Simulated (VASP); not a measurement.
Calculation: PBE GGA, VASP's PBE PAW potentials (set 64) (plane waves; VASP).

VASP input:

### INCAR
```
SYSTEM=BaF2
ENCUT=600
EDIFF=1E-7
LCHARG=.FALSE.
SIGMA=0.05
ISMEAR=0   # Gaussian
GGA=PE   # PBE
LASPH=.TRUE.   # aspherical one-centre terms
PREC=Accurate
NSW=30   # most ionic steps
EDIFFG=-0.01
NELM=100   # most electronic steps
LWAVE=.FALSE.
LMAXMIX=4
LREAL=.FALSE.
ALGO=Normal   # blocked Davidson
IBRION=2
ISIF=2   # forces and stress, cell fixed
```

KPOINTS:
```
Automatic
0
Gamma
8 8 8
0 0 0
```

### POSCAR
```
BaF2
1.0
  0.0000000000   3.1729202267   3.1415051749
  3.1415051749   0.0000000000   3.1415051749
  3.1415051749   3.1729202267   0.0000000000
Ba F
1 2
Cart
  3.1415051749   6.3458404534   3.1415051749
  1.5707525874   1.5864601134   1.5707525874
  4.7122577623   4.7593803400   4.7122577623
```

POTCAR, in this order: Ba_sv F (PBE.64 set). Program: vasp_std.

The run wrote:

OSZICAR:
```
       N       E                     dE             d eps       ncg     rms          rms(c)
DAV:   1     0.172335565863E+03    0.17234E+03   -0.14169E+04  1888   0.156E+03
DAV:   2    -0.113973518620E+02   -0.18373E+03   -0.17909E+03  2448   0.304E+02
DAV:   3    -0.187959605394E+02   -0.73986E+01   -0.73909E+01  2480   0.713E+01
DAV:   4    -0.189220352723E+02   -0.12607E+00   -0.12605E+00  2560   0.784E+00
DAV:   5    -0.189261903428E+02   -0.41551E-02   -0.41551E-02  2520   0.982E-01    0.842E+00
DAV:   6    -0.171108758197E+02    0.18153E+01   -0.10215E+01  1888   0.246E+01    0.415E+00
DAV:   7    -0.171026973669E+02    0.81785E-02   -0.36039E-01  2488   0.558E+00    0.207E+00
DAV:   8    -0.171202697553E+02   -0.17572E-01   -0.60586E-02  2224   0.306E+00    0.276E-01
DAV:   9    -0.171293554593E+02   -0.90857E-02   -0.14644E-02  2368   0.892E-01    0.151E-01
DAV:  10    -0.171320672006E+02   -0.27117E-02   -0.40808E-03  1944   0.474E-01    0.446E-02
DAV:  11    -0.171320539350E+02    0.13266E-04   -0.44562E-04  2560   0.165E-01    0.208E-02
DAV:  12    -0.171320733476E+02   -0.19413E-04   -0.78676E-05  1888   0.676E-02    0.259E-03
DAV:  13    -0.171320738073E+02   -0.45970E-06   -0.16164E-06  2648   0.101E-02    0.199E-03
DAV:  14    -0.171320742950E+02   -0.48767E-06   -0.15975E-07  1752   0.354E-03    0.314E-04
DAV:  15    -0.171320743443E+02   -0.49331E-07   -0.27933E-08  1704   0.145E-03
   1 F= -.17132074E+02 E0= -.17132074E+02  d E =-.171321E+02
```

### OUTCAR
```
------------------------ aborting loop because EDIFF is reached ----------------------------------------
  FORCE on cell =-STRESS in cart. coord.  units (eV):
  Direction    XX          YY          ZZ          XY          YZ          ZX
  --------------------------------------------------------------------------------------
  Total       -0.1723958     -0.3649080     -0.1723958      0.0000000      0.0000000      0.0000000
  in kB       -4.4103445     -9.3353219     -4.4103445      0.0000000      0.0000000      0.0000000
  external PRESSURE =      -6.0520036 kB  Pullay stress =       0.0000000 kB
  volume of cell :       62.63
      direct lattice vectors                 reciprocal lattice vectors
     0.000000000  3.172920227  3.141505175    -0.159159375  0.157583540  0.159159375
     3.141505175  0.000000000  3.141505175     0.159159375 -0.157583540  0.159159375
     3.141505175  3.172920227  0.000000000     0.159159375  0.157583540 -0.159159375
 POSITION                                       TOTAL-FORCE (eV/Angst)
 -----------------------------------------------------------------------------------
      0.00000      0.00000      0.00000         0.000000      0.000000     -0.000000
      1.57075      1.58646      1.57075        -0.000000      0.000000      0.000000
      4.71226      4.75938      4.71226        -0.000000     -0.000000     -0.000000
 -----------------------------------------------------------------------------------
    total drift:                                0.000000      0.000000      0.000000
  FREE ENERGIE OF THE ION-ELECTRON SYSTEM (eV)
  ---------------------------------------------------
  free  energy   TOTEN  =       -17.1320743443 eV

  energy  without entropy=      -17.1320743443  energy(sigma->0) =      -17.13207434

 reached required accuracy - stopping structural energy minimisation
```
(Selected blocks of OUTCAR.)

File OUTCAR:
```
 val. band max:       -2.2627848147   @ k =  -0.2500   0.2500  -0.0000

 cond. band min:       4.2805542530   @ k =   0.0000   0.0000   0.0000


 Fermi energy:        -1.9653045874

 k-point     1 :       0.0000    0.0000    0.0000
  band No.  band energies     occupation
      1     -25.5085      2.00000
      2     -21.1316      2.00000
      3     -21.1244      2.00000
      4     -10.4077      2.00000
      5     -10.4077      2.00000
      6     -10.4066      2.00000
      7      -3.6176      2.00000
      8      -3.6176      2.00000
      9      -3.6089      2.00000
     10      -2.3399      2.00000
     11      -2.3100      2.00000
     12      -2.3100      2.00000
     13       4.2806      0.00000
     14       6.6843      0.00000
     15       6.7688      0.00000
     16       8.6688      0.00000

 k-point     2 :       0.1250    0.0000   -0.0000
  band No.  band energies     occupation
      1     -25.4866      2.00000
      2     -21.1595      2.00000
      3     -21.1365      2.00000
      4     -10.4313      2.00000
      5     -10.4266      2.00000
      6     -10.4263      2.00000
      7      -3.5569      2.00000
      8      -3.5530      2.00000
      9      -3.4703      2.00000
     10      -2.4258      2.00000
     11      -2.3492      2.00000
     12      -2.3339      2.00000
     13       4.6191      0.00000
     14       6.6796      0.00000
     15       6.7510      0.00000
     16       8.5396      0.00000

 k-point     3 :       0.2500    0.0000   -0.0000
  band No.  band energies     occupation
      1     -25.4324      2.00000
      2     -21.2288      2.00000
      3     -21.1654      2.00000
      4     -10.4843      2.00000
      5     -10.4720      2.00000
      6     -10.4713      2.00000
      7      -3.4156      2.00000
      8      -3.4138      2.00000
      9      -3.1195      2.00000
     10      -2.6374      2.00000
     11      -2.3950      2.00000
     12      -2.3857      2.00000
     13       5.4073      0.00000
...
```

Unless said otherwise, spin-orbit coupling is left out, though it shifts the bands of the heavy elements here.

The compound is BaF2 in the fluorite structure. This cell was strained or had an atom moved on purpose.
